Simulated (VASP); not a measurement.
Given:

```xyz
2
Lattice="0.0000 2.7967 2.7669 2.6550 0.0000 2.7669 2.6550 2.7967 0.0000" Properties=species:S:1:pos:R:3 pbc="T T T"
Mg     0.0000     0.0000     0.0000
Se     2.6889     2.7967     2.7669
```

Computed with PBE GGA, VASP's PBE PAW potentials (set 64) (plane waves; VASP). Numerical set-up: 400 eV cut-off, 8×8×8 Γ-centred mesh, Gaussian smearing of 0.050 eV, potentials Mg Se.

**Question.** Predict the energy per atom (σ→0), pressure, largest force.

**Answer.** 
```yaml
energy per atom (σ→0): -3734 meV/atom
pressure: 1.24 GPa
largest_force: 0.142 eV/Å
```

Only differences to runs with the same potentials and settings are physical.

The compound is MgSe in the rock salt structure. The cell was not relaxed at this level, atoms are displaced from their ideal sites.
